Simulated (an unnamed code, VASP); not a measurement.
# AlGaAs2 ([001] superlattice of 4 + 4 monolayers (invented)) in two plane-wave programs

One calculation is typed for both programs; each brings its own data sets. How far apart do they land? The cell is generated by rule, not measured, and may not be a known phase. The cell is taken from a series of runs on this material, whose earlier steps may have relaxed, scaled, displaced or heated it; both programs get it as it stands.

Program: the unnamed code. Level of theory: plane waves, with VASP 6.6.1 beside it; r2SCAN. Results are calculated unless marked as measured.

## Step 1: Starting point

Symmetry: P-4m2, No. 115, tetragonal system. Conventional cell: a = 4.013 Å, b = 4.013 Å, c = 22.656 Å, α = 90.00°, β = 90.00°, γ = 90.00°. Nearest to Ga lie 4 As at 2.45 to 2.46 Å. Nearest to Ga lie 4 As at 2.45 Å. As has 4 Ga at 2.45 Å nearest. Nearest to As lie 4 Ga at 2.45 Å. As has 2 Al at 2.45 Å and 2 Ga at 2.46 Å nearest. Nearest to As lie 4 Al at 2.46 Å. Farther neighbours are not listed.

As a file:

```xyz
16
Lattice="4.0130 0.0000 0.0000 0.0000 4.0130 0.0000 0.0000 0.0000 22.6556" Properties=species:S:1:pos:R:3 pbc="T T T"
Ga    2.0065    0.0000   18.4160
Ga    0.0000    2.0065   21.2422
Ga    2.0065    0.0000    1.4134
Ga    0.0000    2.0065    4.2396
As    2.0065    2.0065   19.8294
As    0.0000    0.0000    0.0000
As    2.0065    2.0065    2.8262
As    0.0000    0.0000    5.6593
As    2.0065    2.0065    8.4902
As    0.0000    0.0000   11.3278
As    2.0065    2.0065   14.1654
As    0.0000    0.0000   16.9963
Al    2.0065    0.0000    7.0718
Al    0.0000    2.0065    9.9090
Al    2.0065    0.0000   12.7466
Al    0.0000    2.0065   15.5838
```

## Step 2: VASP: relaxation of cell and atoms, r2SCAN

The relaxed volume is the usual yardstick between codes: in a stiff, nearly cubic crystal its relative difference is about their pressure difference at one cell divided by the bulk modulus.

Lines of VASP's logs that name or quote its potential files are left out.

Contents of INCAR:

```
SYSTEM = AlGaAs2
PREC = Accurate
ENCUT = 550
EDIFF = 1E-07
NELM = 120
ISMEAR = 0
SIGMA = 0.01
LREAL = .FALSE.
ALGO = Normal
METAGGA = R2SCAN
LASPH = .TRUE.
NBANDS = 68
LORBIT = 11
LWAVE = .FALSE.
LCHARG = .FALSE.
ISIF = 3
IBRION = 2
NSW = 80
EDIFFG = -0.005
GGA_COMPAT = .FALSE.
NELMIN = 4
EFERMI = MIDGAP
LMIXTAU = .TRUE.
KPAR = 4
```

Contents of POSCAR:

```
AlGaAs2
1.0
    4.0130240000      0.0000000000      0.0000000000
    0.0000000000      4.0130240000      0.0000000000
    0.0000000000      0.0000000000     22.6556320000
Ga As Al
4 8 4
Direct
    0.5000000000      0.0000000000      0.8128673259
    0.0000000000      0.5000000000      0.9376143425
    0.5000000000      0.0000000000      0.0623857017
    0.0000000000      0.5000000000      0.1871327183
    0.5000000000      0.5000000000      0.8752526524
    0.0000000000      0.0000000000      0.0000000221
    0.5000000000      0.5000000000      0.1247473918
    0.0000000000      0.0000000000      0.2497966290
    0.5000000000      0.5000000000      0.3747496208
    0.0000000000      0.0000000000      0.5000000221
    0.5000000000      0.5000000000      0.6252504234
    0.0000000000      0.0000000000      0.7502034152
    0.5000000000      0.0000000000      0.3121446579
    0.0000000000      0.5000000000      0.4373754173
    0.5000000000      0.0000000000      0.5626246269
    0.0000000000      0.5000000000      0.6878553863
```

Contents of KPOINTS:

```
Automatic mesh
0
Gamma
6 6 1
0 0 0
```

PAW data sets: Ga_d, As and Al (PBE family, release 64).

On the command line:

```bash
mpirun -np 4 vasp_std
```

Numbers of over 12 decimals in the logs are rounded to 6 here.

Log:

```text
[banner, memory and clock lines left out]
running    4 mpi-ranks, on    1 nodes
 distrk:  each k-point on    1 cores,    4 groups
 distr:  one band on    1 cores,    1 groups

 POSCAR found type information on POSCAR GaAsAl
 POSCAR found :  3 types and      16 ions
|                                                                             |
|               ----> ADVICE to this user running VASP <----                  |
|                                                                             |
|     You enforced a specific xc type in the INCAR file but a different       |
|     [... a line on the potential file left out ...]
|     I HOPE YOU KNOW WHAT YOU ARE DOING!                                     |
|                                                                             |

 LDA part: xc-table for (None), standard interpolation
 POSCAR, INCAR and KPOINTS ok, starting setup
 FFT: planning ... GRIDC
 FFT: planning ... GRID_SOFT
 FFT: planning ... GRID
 WAVECAR not read
 entering main loop
       N       E                     dE             d eps       ncg     rms          rms(c)
DAV:   1     0.791273321791E+03    0.79127E+03   -0.44900E+04  1404   0.186E+03
DAV:   2    -0.361786474655E+02   -0.82745E+03   -0.78725E+03  1488   0.511E+02
DAV:   3    -0.199420169293E+03   -0.16324E+03   -0.15482E+03  1648   0.168E+02
DAV:   4    -0.211761744176E+03   -0.12342E+02   -0.12216E+02  1680   0.451E+01
DAV:   5    -0.212236033794E+03   -0.47429E+00   -0.47292E+00  1844   0.903E+00    0.110E+01
DAV:   6    -0.209516879345E+03    0.27192E+01   -0.41154E+00  1744   0.139E+01    0.612E+00
DAV:   7    -0.203829296269E+03    0.56876E+01   -0.15750E+00  1612   0.483E+00    0.210E+00
DAV:   8    -0.209854346638E+03   -0.60251E+01   -0.97888E-01  1504   0.498E+00    0.846E-01
DAV:   9    -0.203553465700E+03    0.63009E+01   -0.68226E-01  1408   0.461E+00    0.352E-01
DAV:  10    -0.204145647920E+03   -0.59218E+00   -0.17796E-01  1532   0.299E+00    0.246E-01
[... 100 further cycles ...]
DAV: 111    -0.198947090308E+03    0.13448E-02   -0.52284E-05  1392   0.521E-02    0.784E-02
DAV: 112    -0.198946714990E+03    0.37532E-03   -0.69954E-06  1576   0.137E-02    0.771E-02
DAV: 113    -0.198946320176E+03    0.39481E-03   -0.39184E-06  1416   0.112E-02    0.768E-02
DAV: 114    -0.198946404623E+03   -0.84446E-04   -0.13765E-05  1424   0.307E-02    0.762E-02
DAV: 115    -0.198946341239E+03    0.63383E-04   -0.55035E-06  1736   0.209E-02    0.742E-02
DAV: 116    -0.198948288837E+03   -0.19476E-02   -0.70521E-04  1504   0.245E-01    0.106E-01
DAV: 117    -0.198949418127E+03   -0.11293E-02   -0.14822E-04  1788   0.742E-02    0.107E-01
DAV: 118    -0.198949692158E+03   -0.27403E-03   -0.13333E-05  1620   0.185E-02    0.106E-01
DAV: 119    -0.198949148474E+03    0.54368E-03   -0.25861E-05  1404   0.444E-02    0.969E-02
DAV: 120    -0.198949806020E+03   -0.65755E-03   -0.79385E-05  1552   0.613E-02
|                                                                             |
|           W    W    AA    RRRRR   N    N  II  N    N   GGGG   !!!           |
|           W    W   A  A   R    R  NN   N  II  NN   N  G    G  !!!           |
|           W    W  A    A  R    R  N N  N  II  N N  N  G       !!!           |
|           W WW W  AAAAAA  RRRRR   N  N N  II  N  N N  G  GGG   !            |
|           WW  WW  A    A  R   R   N   NN  II  N   NN  G    G                |
|           W    W  A    A  R    R  N    N  II  N    N   GGGG   !!!           |
|                                                                             |
|     The electronic self-consistency was not achieved in the given           |
|     number of steps (NELM). The forces and other quantities evaluated       |
|     might not be reliable so examine the results carefully. If you find     |
|     spurious results, we suggest increasing NELM, if you were close to      |
|     convergence or switching to a different ALGO or adjusting the           |
|     density mixing parameters otherwise.                                    |
|                                                                             |

   1 F= -.19894981E+03 E0= -.19894981E+03  d E =-.198950E+03
[... from here on, the cycles between the ionic steps are left out ...]
   2 F= -.19895142E+03 E0= -.19895142E+03  d E =-.161714E-02
   3 F= -.19895148E+03 E0= -.19895148E+03  d E =-.167455E-02
   4 F= -.19895171E+03 E0= -.19895171E+03  d E =-.190840E-02
   5 F= -.19895174E+03 E0= -.19895174E+03  d E =-.193782E-02
   6 F= -.19895175E+03 E0= -.19895175E+03  d E =-.194523E-02
   7 F= -.19895176E+03 E0= -.19895176E+03  d E =-.100167E-04
   8 F= -.19895177E+03 E0= -.19895177E+03  d E =-.138666E-04
   9 F= -.19895177E+03 E0= -.19895177E+03  d E =-.945475E-05
 trial-energy change:   -0.000009  1 .order   -0.000008   -0.000009   -0.000006
 step:   1.2571(harm=  2.3317)  dis= 0.00048  next Energy=  -198.951775 (dE=-0.103E-04)
 bond charge predicted
       N       E                     dE             d eps       ncg     rms          rms(c)
DAV:   1    -0.198951775738E+03   -0.11343E-05   -0.10434E-04  1540   0.356E-02    0.277E-03
DAV:   2    -0.198951776380E+03   -0.64199E-06   -0.37000E-06  1820   0.108E-02    0.151E-03
DAV:   3    -0.198951776684E+03   -0.30393E-06   -0.21290E-07  1136   0.420E-03    0.522E-04
DAV:   4    -0.198951776761E+03   -0.77911E-07   -0.10166E-07   904   0.268E-03
  10 F= -.19895178E+03 E0= -.19895178E+03  d E =-.116420E-04
 curvature:  -0.73 expect dE=-0.405E-05 dE for cont linesearch -0.101E-05
 trial: gam= 0.02537 g(F)=  0.451E-05 g(S)=  0.102E-05 ort = 0.476E-05 (trialstep = 0.103E+01)
 search vector abs. value=  0.578E-05
 reached required accuracy - stopping structural energy minimisation
```

Parts of OUTCAR (step 2):

```text
ion  position               nearest neighbor table
   1  0.500  0.000  0.813-   5 2.45   5 2.45  12 2.46  12 2.46
   2  0.000  0.500  0.938-   5 2.45   5 2.45   6 2.45   6 2.45
   3  0.500  0.000  0.062-   7 2.45   7 2.45   6 2.45   6 2.45
   4  0.000  0.500  0.187-   7 2.45   7 2.45   8 2.46   8 2.46
   5  0.500  0.500  0.875-   2 2.45   2 2.45   1 2.45   1 2.45
   6  0.000  0.000  0.000-   2 2.45   2 2.45   3 2.45   3 2.45
   7  0.500  0.500  0.125-   3 2.45   3 2.45   4 2.45   4 2.45
   8  0.000  0.000  0.250-  13 2.45  13 2.45   4 2.46   4 2.46
   9  0.500  0.500  0.375-  13 2.46  13 2.46  14 2.46  14 2.46
  10  0.000  0.000  0.500-  14 2.46  14 2.46  15 2.46  15 2.46
  11  0.500  0.500  0.625-  16 2.46  16 2.46  15 2.46  15 2.46
  12  0.000  0.000  0.750-  16 2.45  16 2.45   1 2.46   1 2.46
  13  0.500  0.000  0.312-   8 2.45   8 2.45   9 2.46   9 2.46
  14  0.000  0.500  0.437-  10 2.46  10 2.46   9 2.46   9 2.46
  15  0.500  0.000  0.563-  10 2.46  10 2.46  11 2.46  11 2.46
  16  0.000  0.500  0.688-  12 2.45  12 2.45  11 2.46  11 2.46

  LATTYP: Found a simple tetragonal cell.
 ALAT       =     4.0130240000
 C/A-ratio  =     5.6455261668

 Subroutine GETGRP returns: Found  8 space group operations
 (whereof  8 operations were pure point group operations)

The static configuration has the point symmetry D_2d.

 Found     10 irreducible k-points:

   k-points           NKPTS =     10   k-points in BZ     NKDIM =     10   number of bands    NBANDS=     68

   dimension x,y,z NGX =    32 NGY =   32 NGZ =  180
   dimension x,y,z NGXF=    64 NGYF=   64 NGZF=  360

   ENCUT  =  550.0 eV  40.42 Ry    6.36 a.u.   7.67  7.67 43.32*2*pi/ulx,y,z

   NELECT =     104.0000    total number of electrons

 k-points in reciprocal lattice and weights: Automatic mesh
   0.00000000  0.00000000  0.00000000       0.028
   0.16666667  0.00000000  0.00000000       0.111
   0.33333333  0.00000000  0.00000000       0.111
   0.50000000  0.00000000  0.00000000       0.056
   0.16666667  0.16666667  0.00000000       0.111
   0.33333333  0.16666667  0.00000000       0.222
   0.50000000  0.16666667  0.00000000       0.111
   0.33333333  0.33333333  0.00000000       0.111
   0.50000000  0.33333333  0.00000000       0.111
   0.50000000  0.50000000  0.00000000       0.028

 average (electrostatic) potential at core
       1 -71.0973       2 -71.0740       3 -71.0740       4 -71.0973       5 -54.7341
       6 -54.7330       7 -54.7341       8 -54.5465       9 -54.3872      10 -54.3880
      11 -54.3872      12 -54.5464      13 -79.5069      14 -79.5546      15 -79.5546
      16 -79.5069

 E-fermi :   4.4190

 k-point     1 :       0.0000    0.0000    0.0000
  band No.  band energies     occupation
    ...
     48       3.0239      2.00000
     49       3.0239      2.00000
     50       3.6196      2.00000
     51       3.6523      2.00000
     52       3.6523      2.00000
     53       5.1857      0.00000
     54       5.3280      0.00000
     55       5.5292      0.00000
     56       5.6650      0.00000
     57       5.9140      0.00000
    ...

 k-point     2 :       0.1667    0.0000    0.0000
  band No.  band energies     occupation
    ...
     48       2.9632      2.00000
     49       3.0347      2.00000
     50       3.1985      2.00000
     51       3.2561      2.00000
     52       3.5592      2.00000
     53       5.7263      0.00000
     54       5.9799      0.00000
     55       6.0682      0.00000
     56       6.1096      0.00000
     57       6.2161      0.00000
    ...

 k-point     3 :       0.3333    0.0000    0.0000
  band No.  band energies     occupation
    ...
     48       2.6254      2.00000
     49       2.6399      2.00000
     50       2.8711      2.00000
     51       2.9458      2.00000
     52       3.2056      2.00000
     53       5.7287      0.00000
     54       5.8825      0.00000
     55       6.1270      0.00000
     56       6.3381      0.00000
     57       6.4832      0.00000
    ...

  Total        0.0085914      0.0085914      0.0138009      0.0000000      0.0000000      0.0000000
  in kB        0.0376994      0.0376994      0.0605588      0.0000000      0.0000000      0.0000000
  external PRESSURE =       0.0453192 kB  Pullay stress =       0.0000000 kB

  energy-cutoff  :      550.00
  volume of cell :      365.12
      direct lattice vectors                 reciprocal lattice vectors
     4.014225980  0.000000000 -0.000000000     0.249114027  0.000000000  0.000000000
     0.000000000  4.014225980  0.000000000     0.000000000  0.249114027  0.000000000
    -0.000000000  0.000000000 22.658816348     0.000000000  0.000000000  0.044132932

 POSITION                                       TOTAL-FORCE (eV/Angst)
 -----------------------------------------------------------------------------------
      2.00711      0.00000     18.41784         0.000000      0.000000     -0.003039
     -0.00000      2.00711     21.24515         0.000000     -0.000000     -0.001391
      2.00711      0.00000      1.41367        -0.000000      0.000000      0.001391
     -0.00000      2.00711      4.24098        -0.000000      0.000000      0.003039
      2.00711      2.00711     19.83192         0.000000      0.000000     -0.002793
     -0.00000      0.00000      0.00000        -0.000000      0.000000      0.000000
      2.00711      2.00711      2.82690        -0.000000      0.000000      0.002793
     -0.00000      0.00000      5.66187         0.000000      0.000000     -0.001256
      2.00711      2.00711      8.49148        -0.000000     -0.000000      0.002073
     -0.00000      0.00000     11.32941        -0.000000      0.000000      0.000000
      2.00711      2.00711     14.16734         0.000000      0.000000     -0.002073
      4.01423      0.00000     16.99694        -0.000000      0.000000      0.001256
      2.00711      0.00000      7.07319        -0.000000      0.000000      0.004644
      4.01423      2.00711      9.91043        -0.000000     -0.000000      0.000602
      2.00711      0.00000     12.74839         0.000000      0.000000     -0.000602
      4.01423      2.00711     15.58563         0.000000      0.000000     -0.004644
 -----------------------------------------------------------------------------------
    total drift:                                0.000000     -0.000000     -0.001403

  FREE ENERGIE OF THE ION-ELECTRON SYSTEM (eV)
  ---------------------------------------------------
  free  energy   TOTEN  =      -198.9517767615 eV

  energy  without entropy=     -198.9517767615  energy(sigma->0) =     -198.95177676

 reached required accuracy - stopping structural energy minimisation

 total charge
# of ion       s       p       d       tot
------------------------------------------
    1        0.844   0.782   9.998  11.624
    2        0.846   0.788   9.998  11.632
    3        0.846   0.788   9.998  11.632
    4        0.844   0.782   9.998  11.624
    5        1.203   1.635   0.032   2.870
    6        1.203   1.634   0.032   2.870
    7        1.203   1.635   0.032   2.870
    8        1.195   1.684   0.028   2.907
    9        1.188   1.730   0.025   2.944
   10        1.188   1.731   0.025   2.944
   11        1.188   1.730   0.025   2.944
   12        1.195   1.684   0.028   2.907
   13        0.400   0.378   0.000   0.777
   14        0.398   0.375   0.000   0.773
   15        0.398   0.375   0.000   0.773
   16        0.400   0.378   0.000   0.777
--------------------------------------------------
tot         14.542  18.110  40.217  72.869

[... 3 further parts left out ...]
```

CONTCAR:

```
AlGaAs2
   1.00000000000000
     4.0142259799760529    0.0000000000000000   -0.0000000000000000
     0.0000000000000000    4.0142259799760529    0.0000000000000000
    -0.0000000000000000    0.0000000000000000   22.6588163478947102
  Ga              As              Al
     4     8     4
Direct
     0.5000000000000000    0.0000000000000000    0.8128330844406048
     0.0000000000000000    0.5000000000000000    0.9376106098667000
     0.5000000000000000    0.0000000000000000    0.0623894343333002
     0.0000000000000000    0.5000000000000000    0.1871669597593955
     0.5000000000000000    0.5000000000000000    0.8752407672383078
     0.0000000000000000    0.0000000000000000    0.0000000220999965
     0.5000000000000000    0.5000000000000000    0.1247592769616922
     0.0000000000000000    0.0000000000000000    0.2498750452393683
     0.5000000000000000    0.5000000000000000    0.3747538823214313
     0.0000000000000000    0.0000000000000000    0.5000000220999965
     0.5000000000000000    0.5000000000000000    0.6252461618785689
     1.0000000000000000    0.0000000000000000    0.7501249989606319
     0.5000000000000000    0.0000000000000000    0.3121604643047747
     1.0000000000000000    0.5000000000000000    0.4373762583751607
     0.5000000000000000    0.0000000000000000    0.5626237858248394
     1.0000000000000000    0.5000000000000000    0.6878395798952255
```

The run keeps the 8 symmetry operations of its start, so it cannot find a distortion of lower symmetry.

(Continued in part 2 of 2.)

[Lines on the potential files, build, host, timing and source positions are cut from VASP's logs without a mark.]

[Logs are printed without paths, hosts, clocks, repeated set-up lines and the standing remarks that a program may print on its own settings, such as how far it seeks lower states.]

[Hosts, paths, dates, database ids (printed as entryN), source tags and the programs' standing remarks are cut or masked in the printed files.]

[VASP runs that did not converge can be left out without a line of their own.]
